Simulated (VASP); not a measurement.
Input:

```yaml
crystal:
  lattice:
    - [5.83734, 0.00000, 0.00000]
    - [0.00000, 5.83734, 0.00000]
    - [0.00000, 0.00000, 5.83734]
  atoms:
    - { symbol: Cs, position: [0.00000, 0.00000, 0.00000] }
    - { symbol: Sn, position: [0.50000, 0.50000, 0.50000] }
    - { symbol: Br, position: [0.50000, 0.00000, 0.50000] }
    - { symbol: Br, position: [0.00000, 0.50000, 0.50000] }
    - { symbol: Br, position: [0.50000, 0.50000, 0.00000] }
```

These are r2SCAN meta-GGA, VASP's PBE PAW potentials (set 64) (plane waves; VASP) values and carry that method's errors. Numerical set-up: 400 eV cut-off, 5×5×5 Γ-centred mesh, tetrahedra with Blöchl corrections, potentials Cs_sv Sn_d Br.

Unless said otherwise, spin-orbit coupling is left out, though it shifts the bands of the heavy elements here.

Question: Tabulate the total density of states (states/eV per cell) against energy (eV; zero at the valence-band maximum or, without a gap, the Fermi level).

Answer: 
```
E (eV) | DOS (states/eV)
    -9.90 |  0.00
    -9.68 |  0.00
    -9.47 | ############################## 45.1
    -9.15 |  0.00
    -8.93 |  0.38
    -8.72 | # 0.75
    -8.50 | # 1.40
    -8.29 | # 1.76
    -7.96 | # 1.61
    -7.75 | # 1.21
    -7.53 |  0.66
    -7.32 |  0.37
    -7.10 |  0.17
    -6.78 |  0.05
    -6.56 |  0.01
    -6.35 |  0.00
    -6.13 |  0.00
    -5.92 |  0.00
    -5.60 |  0.49
    -5.38 | ## 3.64
    -5.16 | ## 3.41
    -4.95 | ## 3.24
    -4.73 | ## 2.44
    -4.41 | ## 2.66
    -4.20 | #### 5.37
    -3.98 | ## 2.39
    -3.77 | ##### 7.39
    -3.55 | ###### 9.46
    -3.23 | ########## 15.7
    -3.01 | ##### 6.89
    -2.80 | # 0.78
    -2.58 |  0.74
    -2.26 | # 1.73
    -2.04 | # 1.15
    -1.83 | # 1.11
    -1.61 | # 1.06
    -1.40 |  0.68
    -1.07 |  0.30
    -0.86 |  0.12
    -0.64 |  0.00
    -0.43 |  0.00
    -0.21 |  0.00
     0.11 |  0.00
     0.32 |  0.00
     0.54 |  0.00
     0.75 |  0.00
     0.97 |  0.00
     1.29 | # 1.17
     1.51 | ## 2.64
     1.72 | ## 2.81
     1.94 | # 1.87
     2.15 | # 1.22
     2.48 | # 1.21
     2.69 | # 1.23
     2.91 | # 1.36
     3.12 | # 1.68
     3.34 | # 2.20
     3.66 | ### 4.24
     3.88 | # 2.04
     4.09 | ## 3.35
```
Within 2 eV below the valence-band maximum the largest weight inside VASP's projection spheres is Br p, then Sn s.

The structure comes from a computed database's CsSnBr3 entry (Pm-3m); how it stands against other phases isn't given here. It was relaxed first.
